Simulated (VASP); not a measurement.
Method: PBEsol GGA, VASP's PBE PAW potentials (set 64) (plane waves; VASP).

VASP input:

**POSCAR**
```
Mg2Sn
1
   -0.0000000000     3.3705834124     3.3705834124
    3.3705834124    -0.0000000000     3.3705834124
    3.3705834124     3.3705834124     0.0000000000
Mg Sn
2 1
Direct
  0.2500000000   0.2500000000   0.2500000000
  0.7500000000   0.7500000000   0.7500000000
  0.0000000000   0.0000000000   0.0000000000
```

**KPOINTS**
```
Automatic mesh
0
Gamma
9 9 9
0 0 0
```

### INCAR
```
ALGO = Normal
EDIFF = 1E-6
EDIFFG = -0.01
ENCUT = 520
GGA = PS
IBRION = 2
ISIF = 3
ISMEAR = 1
LASPH = .TRUE.
LCHARG = .FALSE.
LMAXMIX = 4
LREAL = .FALSE.
LWAVE = .FALSE.
NELM = 100
NSW = 60
PREC = Accurate
SIGMA = 0.1
SYSTEM = Mg2Sn
```

POTCAR, in this order: Mg Sn_d (PBE.64 set). Program: vasp_std.

What VASP printed:

### OSZICAR
```
       N       E                     dE             d eps       ncg     rms          rms(c)
DAV:   1     0.892975483955E+02    0.89298E+02   -0.84447E+03   920   0.144E+03
DAV:   2    -0.171362767794E+01   -0.91011E+02   -0.88946E+02   940   0.321E+02
DAV:   3    -0.849393076115E+01   -0.67803E+01   -0.67080E+01  1163   0.861E+01
DAV:   4    -0.866603630076E+01   -0.17211E+00   -0.17208E+00  1059   0.147E+01
DAV:   5    -0.867317691354E+01   -0.71406E-02   -0.71404E-02  1289   0.277E+00    0.333E+00
DAV:   6    -0.841068105499E+01    0.26250E+00   -0.26818E-01  1065   0.220E+00    0.184E+00
DAV:   7    -0.833172545632E+01    0.78956E-01   -0.23210E-01  1095   0.334E+00    0.430E-01
DAV:   8    -0.833148321080E+01    0.24225E-03   -0.15210E-02  1055   0.158E+00    0.160E-01
DAV:   9    -0.833143584056E+01    0.47370E-04   -0.16521E-03  1155   0.507E-01    0.434E-02
DAV:  10    -0.833137857965E+01    0.57261E-04   -0.17072E-04  1110   0.770E-02    0.176E-02
DAV:  11    -0.833137926907E+01   -0.68942E-06   -0.35990E-05  1068   0.586E-02    0.122E-02
DAV:  12    -0.833137897689E+01    0.29218E-06   -0.11034E-06   776   0.160E-02
   1 F= -.83313790E+01 E0= -.83314053E+01  d E =-.833138E+01
```

### OUTCAR
```
------------------------ aborting loop because EDIFF is reached ----------------------------------------
  FORCE on cell =-STRESS in cart. coord.  units (eV):
  Direction    XX          YY          ZZ          XY          YZ          ZX
  --------------------------------------------------------------------------------------
  Total        0.0134656      0.0134656      0.0134656     -0.0000000     -0.0000000     -0.0000000
  in kB        0.2817023      0.2817023      0.2817023     -0.0000000     -0.0000000     -0.0000000
  external PRESSURE =       0.2817023 kB  Pullay stress =       0.0000000 kB
  volume of cell :       76.59
      direct lattice vectors                 reciprocal lattice vectors
     0.000000000  3.370583412  3.370583412    -0.148342272  0.148342272  0.148342272
     3.370583412  0.000000000  3.370583412     0.148342272 -0.148342272  0.148342272
     3.370583412  3.370583412  0.000000000     0.148342272  0.148342272 -0.148342272
  FREE ENERGIE OF THE ION-ELECTRON SYSTEM (eV)
  ---------------------------------------------------
  free  energy   TOTEN  =        -8.3313789769 eV

  energy  without entropy=       -8.3314579159  energy(sigma->0) =       -8.33140529

 reached required accuracy - stopping structural energy minimisation
```
(Selected blocks of OUTCAR.)

The compound is Mg2Sn in the antifluorite structure. It was relaxed first. The start is the result of an earlier pass.
